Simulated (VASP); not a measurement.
Calculation: PBE GGA, VASP's PBE PAW potentials (set 64) (plane waves; VASP 6.6.1).

Input for VASP

File POSCAR:
```
VN
1
    0.0000000000     2.0055525690     2.0055525690
    2.0055525690    -0.0000000000     2.0055525690
    2.0055525690     2.0055525690    -0.0000000000
V N
1 1
Direct
  0.0000000000   0.0000000000   0.0000000000
  0.5000000000   0.5000000000   0.5000000000
```

File KPOINTS:
```
Automatic mesh
0
Gamma
16 16 16
0 0 0
```

### INCAR
```
# general
SYSTEM  = VN
PREC    = Accurate
ENCUT   = 620
LREAL   = .False.
LASPH   = .True.

# electronic loop
EDIFF   = 1E-6
NELM    = 100
ALGO    = Normal
LMAXMIX = 4

# smearing
ISMEAR  = 1
SIGMA   = 0.1

# functional
GGA     = PE

# ions
IBRION  = 2
NSW     = 40
ISIF    = 3
EDIFFG  = -0.02
PSTRESS = 300

# output
LWAVE   = .False.
LCHARG  = .False.
```

POTCAR, in this order: V_sv N (PBE.64 set). Program: vasp_std.

Output of the run:

OUTCAR:
```
 ion  position               nearest neighbor table
   1  0.000  0.000  0.000-   2 2.01   2 2.01   2 2.01   2 2.01   2 2.01   2 2.01
   2  0.500  0.500  0.500-   1 2.01   1 2.01   1 2.01   1 2.01   1 2.01   1 2.01
  LATTYP: Found a face centered cubic cell.
 ALAT       =     4.0111051380
 Subroutine PRICEL returns:
 Original cell was already a primitive cell.
 Subroutine GETGRP returns: Found 48 space group operations
The static configuration has the point symmetry O_h .
The dynamic configuration has the point symmetry O_h .
 Subroutine INISYM returns: Found 48 space group operations
 Subroutine IBZKPT returns following result:
 Found    145 irreducible k-points:

 Following reciprocal coordinates:
            Coordinates               Weight
  0.000000  0.000000  0.000000      1.000000
  0.062500  0.000000  0.000000      8.000000
  0.125000  0.000000  0.000000      8.000000
  0.187500  0.000000  0.000000      8.000000
  0.250000  0.000000  0.000000      8.000000
  0.312500  0.000000  0.000000      8.000000
  0.375000  0.000000  0.000000      8.000000
  0.437500  0.000000  0.000000      8.000000
  0.500000  0.000000  0.000000      4.000000
  0.062500  0.062500  0.000000      6.000000
  0.125000  0.062500  0.000000     24.000000
  0.187500  0.062500  0.000000     24.000000
  0.250000  0.062500  0.000000     24.000000
  0.312500  0.062500  0.000000     24.000000
  0.375000  0.062500  0.000000     24.000000
  0.437500  0.062500  0.000000     24.000000
  0.500000  0.062500  0.000000     24.000000
 -0.437500  0.062500  0.000000     24.000000
 -0.375000  0.062500  0.000000     24.000000
 -0.312500  0.062500  0.000000     24.000000
 -0.250000  0.062500  0.000000     24.000000
 -0.187500  0.062500  0.000000     24.000000
 -0.125000  0.062500  0.000000     24.000000
 -0.062500  0.062500  0.000000     12.000000
  0.125000  0.125000  0.000000      6.000000
  0.187500  0.125000  0.000000     24.000000
  0.250000  0.125000  0.000000     24.000000
  0.312500  0.125000  0.000000     24.000000
  0.375000  0.125000  0.000000     24.000000
  0.437500  0.125000  0.000000     24.000000
  0.500000  0.125000  0.000000     24.000000
 -0.437500  0.125000  0.000000     24.000000
 -0.375000  0.125000  0.000000     24.000000
 -0.312500  0.125000  0.000000     24.000000
 -0.250000  0.125000  0.000000     24.000000
 -0.187500  0.125000  0.000000     24.000000
 -0.125000  0.125000  0.000000     12.000000
  0.187500  0.187500  0.000000      6.000000
  0.250000  0.187500  0.000000     24.000000
  0.312500  0.187500  0.000000     24.000000
   k-points           NKPTS =    145   k-points in BZ     NKDIM =    145   number of bands    NBANDS=     13
   number of dos      NEDOS =    301   number of ions     NIONS =      2
   total plane-waves  NPLWV =  13824
   dimension x,y,z NGX =    24 NGY =   24 NGZ =   24
   dimension x,y,z NGXF=    48 NGYF=   48 NGZF=   48
   ions per type =               1   1
   PREC   = accura    normal or accurate (medium, high low for compatibility)
   ISTART =      0    job   : 0-new  1-cont  2-samecut
   ICHARG =      2    charge: 1-file 2-atom 10-const
   ISPIN  =      1    spin polarized calculation?
   LNONCOLLINEAR =      F non collinear calculations
   LSORBIT =      F    spin-orbit coupling
   INIWAV =      1    electr: 0-lowe 1-rand  2-diag
   ENCUT  =  620.0 eV  45.57 Ry    6.75 a.u.   5.76  5.76  5.76*2*pi/ulx,y,z
   NELM   =    100;   NELMIN=  2; NELMDL= -5     # of ELM steps
   EDIFF  = 0.1E-05   stopping-criterion for ELM
   LREAL  =      F    real-space projection
   NLSPLINE    = F    spline interpolate recip. space projectors
   LMAXMIX     =    4 max onsite mixed and CHGCAR
...
```

File OSZICAR:
```
       N       E                     dE             d eps       ncg     rms          rms(c)
DAV:   1     0.167155578847E+03    0.16716E+03   -0.11214E+04  3770   0.181E+03
DAV:   2    -0.160881205273E+02   -0.18324E+03   -0.17718E+03  4040   0.466E+02
DAV:   3    -0.243420689779E+02   -0.82539E+01   -0.81407E+01  4072   0.104E+02
DAV:   4    -0.244597519923E+02   -0.11768E+00   -0.11741E+00  4285   0.117E+01
DAV:   5    -0.244611015158E+02   -0.13495E-02   -0.13491E-02  4155   0.115E+00    0.351E+01
DAV:   6    -0.200777784983E+02    0.43833E+01   -0.30192E+01  4790   0.752E+01    0.919E+00
DAV:   7    -0.193035468368E+02    0.77423E+00   -0.67555E+00  4297   0.354E+01    0.116E+01
DAV:   8    -0.192160711341E+02    0.87476E-01   -0.74830E-01  3992   0.139E+01    0.166E+00
DAV:   9    -0.191849224322E+02    0.31149E-01   -0.89414E-02  4277   0.478E+00    0.290E-01
DAV:  10    -0.191848211145E+02    0.10132E-03   -0.54817E-03  3920   0.903E-01    0.302E-01
DAV:  11    -0.191846696595E+02    0.15146E-03   -0.86566E-04  3835   0.393E-01    0.847E-02
DAV:  12    -0.191846669712E+02    0.26883E-05   -0.17350E-04  3905   0.131E-01    0.571E-02
DAV:  13    -0.191846591319E+02    0.78393E-05   -0.33343E-05  3890   0.536E-02    0.507E-03
DAV:  14    -0.191846592236E+02   -0.91776E-07   -0.84602E-07  1905   0.112E-02
   1 F= -.16163714E+02 E0= -.16163666E+02  d E =-.161637E+02
```

### OUTCAR
```
------------------------ aborting loop because EDIFF is reached ----------------------------------------
  FORCE on cell =-STRESS in cart. coord.  units (eV):
  Direction    XX          YY          ZZ          XY          YZ          ZX
  --------------------------------------------------------------------------------------
  Total        2.9948883      2.9948883      2.9948883     -0.0000000     -0.0000000     -0.0000000
  in kB      297.4123951    297.4123951    297.4123951     -0.0000000     -0.0000000     -0.0000000
  external PRESSURE =      -2.5876049 kB  Pullay stress =     300.0000000 kB
  volume of cell :       16.13
      direct lattice vectors                 reciprocal lattice vectors
     0.000000000  2.005552569  2.005552569    -0.249307850  0.249307850  0.249307850
     2.005552569  0.000000000  2.005552569     0.249307850 -0.249307850  0.249307850
     2.005552569  2.005552569  0.000000000     0.249307850  0.249307850 -0.249307850
  FREE ENERGIE OF THE ION-ELECTRON SYSTEM (eV)
  ---------------------------------------------------
  free  energy   TOTEN  =       -19.1846592236 eV

  energy  without entropy=      -19.1845146778  energy(sigma->0) =      -19.18461104
  enthalpy is  TOTEN    =       -16.1637142255 eV   P V=        3.0209449981

 reached required accuracy - stopping structural energy minimisation
```
(Selected blocks of OUTCAR.)

The compound is VN in the rock salt structure, which distorts at low temperature. It was relaxed first under an external pressure of 30 GPa. The run is not spin-polarised, so no magnetic state was tried. VASP warned that the highest band is occupied, so more bands are needed.
